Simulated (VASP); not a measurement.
Given:

```
ZnS
1.0
    1.94132    -3.36246     0.00000
    1.94132     3.36246     0.00000
    0.00000     0.00000     6.35924
Zn S
2 2
Direct
  0.66667   0.33333   0.50012
  0.33333   0.66667   0.00012
  0.66667   0.33333   0.87488
  0.33333   0.66667   0.37488
```

Method: revPBE GGA, VASP's PBE PAW potentials (set 64) (plane waves; VASP). Run with 520 eV cut-off, 7×7×4 Γ-centred mesh, tetrahedra with Blöchl corrections, potentials Zn S.

The cores are frozen, which limits the accuracy of field gradients.

**Question.** Give the principal components of the electric field gradient (V/Å²) and the asymmetry η at each nucleus.

**Answer.** 
```tsv
atom	Vxx	Vyy	Vzz	η
Zn1	-0.3	-0.3	0.6	0.02
Zn2	-0.3	-0.3	0.6	0.02
S3	-1.1	-1.1	2.3	0.00
S4	-1.1	-1.1	2.3	0.00
```

The compound is ZnS in the wurtzite structure, the high-temperature form. It was relaxed first. Every nucleus lies on a threefold axis, so η is zero by symmetry; the 0.02 at Zn is numerical noise.
